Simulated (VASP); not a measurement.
Here is the system:

```xyz
3
Lattice="1.6084 0.9286 4.3426 -1.6084 0.9286 4.3426 0.0000 -1.8572 4.3426" Properties=species:S:1:pos:R:3 pbc="T T T"
Sn     0.0000     0.0000     0.0000
O      0.0000     0.0000     3.3668
O      0.0000     0.0000     9.6609
```

The numbers are results of r2SCAN meta-GGA, VASP's PBE PAW potentials (set 64) (plane waves; VASP), not measurements. Run with 520 eV cut-off, 9×9×9 Γ-centred mesh, tetrahedra with Blöchl corrections, potentials Sn_d O.

Problem. The job: SnO₂ (relaxed from the CdCl2 structure, space group R-3m), 3 atoms, r2SCAN, static run, 520 eV, 9×9×9 Γ-centred mesh. Roughly how much core time does it take on a busy server core?

Solution. About 20 core-minutes (one run on a shared machine, a rough figure). It had 85 irreducible k-points, 17 bands, up to 1062 plane waves and 21 electronic steps.

The structure was generated: SnO2 was put into the CdCl2 type (R-3m), which need not be its known phase. It was relaxed first.
